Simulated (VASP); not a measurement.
VASP runs on ZrB2 (AlB2 type) share one base input (PBE GGA, plane waves, VASP's PBE PAW potentials (set 64)) and change the settings named in each case.

File KPOINTS:
```
K-points
0
Gamma
  10 10 8
0 0 0
```

POSCAR:
```
ZrB2
3.1873810
  0.4962538209  -0.8681773531   0.0000000000
  0.4962538209   0.8681773531   0.0000000000
  0.0000000000   0.0000000000   1.1103677282
Zr B
1 2
Cart
  0.0000000000   0.0000000000   0.0000000000
  0.4962538209   0.2893930298   0.5551838641
  0.5249889022  -0.2893930298   0.5551838641
```

### INCAR
```
! general
SYSTEM =ZrB2
PREC   =Accurate
ENCUT  =520   ! plane-wave cut-off (eV)
LREAL  =.FALSE.
LASPH  =.TRUE.

! electronic loop
EDIFF  =1E-6
NELM   =100   ! most electronic steps
ALGO   =Normal   ! blocked Davidson
LMAXMIX=4   ! l cut-off of mixed one-centre charges

! smearing
ISMEAR =1   ! Methfessel-Paxton
SIGMA  =0.1

! functional
GGA    =PE   ! PBE

! ions
ISIF   =2

! output
LWAVE  =.FALSE.
LCHARG =.FALSE.
```

POTCAR, in this order: Zr_sv B (PBE.64 set). Program: vasp_std.

```csv
change,E(σ→0) (eV/atom),pressure (GPa),largest force (eV/Å),−TS (eV)
base run,-8.3030,-0.13,1.385,0.0003
"ISMEAR = 0, SIGMA = 0.05",-8.3030,-0.13,1.385,-0.0003
"ISMEAR = 0, SIGMA = 0.3",-8.3030,-0.09,1.386,-0.0147
"ISMEAR = 2, SIGMA = 0.2",-8.3030,-0.13,1.382,0.0002
SIGMA = 0.01,-8.3030,-0.13,1.384,0.0000
"ISMEAR = -1, SIGMA = 0.3",[?],[?],[?],[?]
"ISMEAR = -1, SIGMA = 0.05",-8.3030,-0.12,1.384,-0.0027
"ISMEAR = -5, SIGMA removed",-8.3022,-0.13,1.370,0.0000
"ISMEAR = -4, SIGMA removed",[?],[?],[?],0.0000
```

**Question.** Fill in the missing entries.

**Answer.** 
- ISMEAR = -1, SIGMA = 0.3, E(σ→0) (eV/atom): -8.3004
- ISMEAR = -1, SIGMA = 0.3, pressure (GPa): 0.24
- ISMEAR = -1, SIGMA = 0.3, largest force (eV/Å): 1.373
- ISMEAR = -1, SIGMA = 0.3, −TS (eV): -0.1209
- ISMEAR = -4, SIGMA removed, E(σ→0) (eV/atom): -8.2982
- ISMEAR = -4, SIGMA removed, pressure (GPa): -0.04
- ISMEAR = -4, SIGMA removed, largest force (eV/Å): 1.367

Left out are runs that ran out of time, are held back, or changed the cell or the kind of run, fixed moments of cells without a moment, rows past the twelfth, gaps on odd meshes, pressures of charged cells and columns that move by less than the noise.

The compound is ZrB2 in the AlB2 type structure. The cell was not relaxed at this level, it is distorted from the ideal structure.
